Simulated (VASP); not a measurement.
All values below come from modified Becke-Johnson potential (mBJ), VASP's PBE PAW potentials (set 64) (plane waves; VASP).

VASP input:

INCAR:
```
SYSTEM = Ga6In2As8
PREC = Accurate
ENCUT = 400
EDIFF = 1E-6
NELM = 200
ALGO = Normal
LREAL = Auto
LASPH = .TRUE.
ISMEAR = 0
SIGMA = 0.05
METAGGA = MBJ
LMIXTAU = .TRUE.
LMAXMIX = 4
LWAVE = .FALSE.
LCHARG = .FALSE.
ISIF = 0
```

KPOINTS:
```
Automatic mesh
0
Gamma
4 4 4
0 0 0
```

File POSCAR:
```
Ga6In2As8
8.30070
 -0.0006357128   0.7061510269   0.7080608822
  0.7061510269  -0.0006357128   0.7080608822
  0.7055153140   0.7055153140   0.0000000000
Ga As In
6 8 2
Direct
  0.9997265384   0.9997265384   0.0002734616
  0.9997265384   0.9997265384   0.5002734616
  0.0001157575   0.4999894891   0.9999473767
  0.0001157575   0.4999894891   0.4999473767
  0.4999894891   0.0001157575   0.9999473767
  0.4999894891   0.0001157575   0.4999473767
  0.1249470444   0.1249470444   0.1250529556
  0.1249470444   0.1249470444   0.6250529556
  0.1110461819   0.6296477356   0.1296530412
  0.1110461819   0.6296477356   0.6296530412
  0.6296477356   0.1110461819   0.1296530412
  0.6296477356   0.1110461819   0.6296530412
  0.6352003271   0.6352003271   0.1147996729
  0.6352003271   0.6352003271   0.6147996729
  0.4993269259   0.4993269259   0.0006730741
  0.4993269259   0.4993269259   0.5006730741
```

POTCAR, in this order: Ga_d As In_d (PBE.64 set). Program: vasp_std. Read from the step before: WAVECAR.

What VASP printed:

OSZICAR:
```
       N       E                     dE             d eps       ncg     rms          rms(c)
DAV:   1     0.211184907340E+04    0.21118E+04   -0.14592E+01  4036   0.259E+01    0.338E+00
DAV:   2     0.211132565090E+04   -0.52342E+00   -0.10702E+01  3096   0.142E+01    0.798E+00
DAV:   3     0.211051903431E+04   -0.80662E+00   -0.51514E-01  3920   0.379E+00    0.937E+00
DAV:   4     0.211352449283E+04    0.30055E+01   -0.32187E-01  3506   0.307E+00    0.643E+00
DAV:   5     0.211622923960E+04    0.27047E+01   -0.28848E-01  3248   0.176E+00    0.351E+00
DAV:   6     0.211683656369E+04    0.60732E+00   -0.56822E-02  3634   0.725E-01    0.292E+00
DAV:   7     0.211736794428E+04    0.53138E+00   -0.13790E-02  3618   0.457E-01    0.215E+00
DAV:   8     0.211777882955E+04    0.41089E+00   -0.24796E-02  3304   0.532E-01    0.127E+00
DAV:   9     0.211812816604E+04    0.34934E+00   -0.84225E-03  3470   0.353E-01    0.581E-01
DAV:  10     0.211832546436E+04    0.19730E+00   -0.13658E-02  3258   0.338E-01    0.229E-01
DAV:  11     0.211855505927E+04    0.22959E+00   -0.61775E-03  3628   0.299E-01    0.210E-01
DAV:  12     0.211856272945E+04    0.76702E-02   -0.24265E-03  3328   0.201E-01    0.153E-01
DAV:  13     0.211854444816E+04   -0.18281E-01   -0.23366E-04  3698   0.619E-02    0.129E-01
DAV:  14     0.211853781335E+04   -0.66348E-02   -0.24287E-05  3936   0.177E-02    0.134E-01
DAV:  15     0.211853841381E+04    0.60046E-03   -0.10878E-06  2400   0.508E-03    0.135E-01
DAV:  16     0.211853463996E+04   -0.37738E-02   -0.21632E-06  2376   0.114E-02    0.130E-01
DAV:  17     0.211850003030E+04   -0.34610E-01   -0.43708E-05  3300   0.427E-02    0.736E-02
DAV:  18     0.211848934790E+04   -0.10682E-01   -0.15226E-05  3916   0.254E-02    0.545E-02
DAV:  19     0.211846888714E+04   -0.20461E-01   -0.15162E-05  3216   0.303E-02    0.610E-02
DAV:  20     0.211845751022E+04   -0.11377E-01   -0.98808E-06  4104   0.271E-02    0.101E-01
DAV:  21     0.211845865055E+04    0.11403E-02   -0.44044E-06  2564   0.112E-02    0.114E-01
DAV:  22     0.211846015561E+04    0.15051E-02   -0.81279E-07  2036   0.101E-02    0.136E-01
DAV:  23     0.211846015980E+04    0.41896E-05   -0.38955E-06  2992   0.121E-02    0.189E-01
DAV:  24     0.211846421055E+04    0.40508E-02   -0.65027E-06  3632   0.520E-02    0.152E-01
DAV:  25     0.211846527025E+04    0.10597E-02   -0.84972E-06  3856   0.366E-02    0.129E-01
DAV:  26     0.211846813068E+04    0.28604E-02   -0.26355E-06  2482   0.873E-03    0.102E-01
DAV:  27     0.211847064139E+04    0.25107E-02   -0.52105E-07  1854   0.464E-03    0.885E-02
DAV:  28     0.211847208124E+04    0.14399E-02   -0.14410E-06  2374   0.114E-02    0.577E-02
DAV:  29     0.211847140731E+04   -0.67393E-03   -0.34424E-06  2816   0.143E-02    0.901E-03
DAV:  30     0.211847445693E+04    0.30496E-02   -0.81375E-07  1870   0.463E-03    0.855E-03
DAV:  31     0.211847440766E+04   -0.49268E-04   -0.19107E-07  1854   0.283E-03    0.665E-03
DAV:  32     0.211847559914E+04    0.11915E-02   -0.22927E-07  1854   0.671E-03    0.326E-03
DAV:  33     0.211847600478E+04    0.40564E-03   -0.12862E-07  1854   0.197E-03    0.228E-03
DAV:  34     0.211847593932E+04   -0.65457E-04   -0.60474E-08  1848   0.262E-03    0.960E-04
DAV:  35     0.211847617570E+04    0.23638E-03   -0.30090E-08  1824   0.156E-03    0.132E-03
DAV:  36     0.211847612581E+04   -0.49891E-04   -0.22594E-08  1806   0.105E-03    0.104E-03
DAV:  37     0.211847615107E+04    0.25262E-04   -0.17180E-08  1782   0.732E-04    0.457E-04
DAV:  38     0.211847621812E+04    0.67049E-04   -0.11748E-08  1782   0.595E-04    0.384E-04
DAV:  39     0.211847605779E+04   -0.16033E-03   -0.94113E-09  1782   0.517E-04    0.368E-04
DAV:  40     0.211847606413E+04    0.63373E-05   -0.74290E-09  1782   0.364E-04    0.205E-04
DAV:  41     0.211847606246E+04   -0.16694E-05   -0.59085E-09  1782   0.378E-04    0.120E-04
DAV:  42     0.211847604606E+04   -0.16404E-04   -0.49455E-09  1782   0.273E-04    0.121E-04
DAV:  43     0.211847605173E+04    0.56785E-05   -0.41296E-09  1770   0.242E-04    0.258E-04
DAV:  44     0.211847607025E+04    0.18513E-04   -0.35734E-09  1764   0.220E-04    0.391E-04
DAV:  45     0.211847606975E+04   -0.49721E-06   -0.30210E-09  1758   0.196E-04
   1 F= 0.21184761E+04 E0= 0.21184761E+04  d E =-.699539E-12
```

OUTCAR:
```
------------------------ aborting loop because EDIFF is reached ----------------------------------------
  volume of cell :      403.87
      direct lattice vectors                 reciprocal lattice vectors
    -0.005276862  5.861547829  5.877400965    -0.085224977  0.085224977  0.085071616
     5.861547829 -0.005276862  5.877400965     0.085224977 -0.085224977  0.085071616
     5.856270967  5.856270967  0.000000000     0.085378563  0.085378563 -0.085071616
 POSITION                                       TOTAL-FORCE (eV/Angst)
 -----------------------------------------------------------------------------------
      5.85627      5.85627     11.75159         0.000000      0.000000     -0.391650
      8.78441      8.78441     11.75159         0.000000      0.000000     -0.391650
      8.78667      5.85400      2.93932         0.518332     -0.518332      0.048252
      5.85854      2.92587      2.93932         0.518332     -0.518332      0.048252
      5.85400      8.78667      2.93932        -0.518332      0.518332      0.048252
      2.92587      5.85854      2.93932        -0.518332      0.518332      0.048252
      1.46407      1.46407      1.46873         0.000000      0.000000     -0.002022
      4.39220      4.39220      1.46873         0.000000      0.000000     -0.002022
      4.44941      1.40686      4.35336        -0.035270      0.035270      0.056095
      7.37754      4.33500      4.35336        -0.035270      0.035270      0.056095
      1.40686      4.44941      4.35336         0.035270     -0.035270      0.056095
      4.33500      7.37754      4.35336         0.035270     -0.035270      0.056095
      4.39220      4.39220      7.46665         0.000000      0.000000     -0.057912
      7.32034      7.32034      7.46665         0.000000      0.000000     -0.057912
      2.92814      2.92814      5.86949        -0.000000     -0.000000      0.242891
      5.85627      5.85627      5.86949        -0.000000     -0.000000      0.242891
 -----------------------------------------------------------------------------------
    total drift:                                0.001821      0.001821     -0.337658
  FREE ENERGIE OF THE ION-ELECTRON SYSTEM (eV)
  ---------------------------------------------------
  free  energy   TOTEN  =      2118.4760697498 eV

  energy  without entropy=     2118.4760697498  energy(sigma->0) =     2118.47606975

     CMBJ =    1.0000

     CMBJA=   -0.0120

     CMBJB=    1.0230

     CMBJE=    0.5000

    CMBJ =    1.2286
```
(Selected blocks of OUTCAR.)

OUTCAR:
```
 val. band max:        3.6738338643   @ k =   0.0000   0.0000   0.0000

 cond. band min:       4.3345969139   @ k =   0.0000   0.0000   0.0000


 Fermi energy:         3.8988970459

 k-point     1 :       0.0000    0.0000    0.0000
  band No.  band energies     occupation
      1     -11.4691      2.00000
      2     -11.4687      2.00000
      3     -11.4674      2.00000
      4     -11.4540      2.00000
      5     -11.4402      2.00000
      6     -11.4373      2.00000
      7     -11.4232      2.00000
      8     -11.4103      2.00000
      9     -11.3959      2.00000
     10     -11.3928      2.00000
     11     -11.3885      2.00000
     12     -11.3861      2.00000
     13     -11.3794      2.00000
     14     -11.3759      2.00000
     15     -11.3725      2.00000
     16     -11.3716      2.00000
     17     -11.3715      2.00000
     18     -11.3537      2.00000
     19     -11.3433      2.00000
     20     -11.3371      2.00000
     21     -11.3354      2.00000
     22     -11.3312      2.00000
     23     -11.3048      2.00000
     24     -11.2979      2.00000
     25     -11.2978      2.00000
     26     -11.2964      2.00000
     27     -11.2940      2.00000
     28     -11.2903      2.00000
     29     -11.2903      2.00000
     30     -11.2844      2.00000
     31     -11.0808      2.00000
     32     -11.0706      2.00000
     33     -11.0255      2.00000
     34     -11.0122      2.00000
     35     -10.9940      2.00000
     36     -10.9936      2.00000
     37     -10.9001      2.00000
     38     -10.8817      2.00000
     39     -10.8810      2.00000
     40     -10.8651      2.00000
     41      -8.2690      2.00000
     42      -6.8131      2.00000
     43      -6.8123      2.00000
     44      -6.7907      2.00000
     45      -6.7815      2.00000
     46      -6.1924      2.00000
     47      -6.1801      2.00000
     48      -6.1711      2.00000
     49      -2.5764      2.00000
     50      -2.4611      2.00000
     51      -2.3870      2.00000
...
```

mBJ is a potential without an energy functional, so only the levels count. Unless said otherwise, spin-orbit coupling is left out, though it shifts the bands of the heavy elements here.

The cell's shape comes from a PBE relaxation.
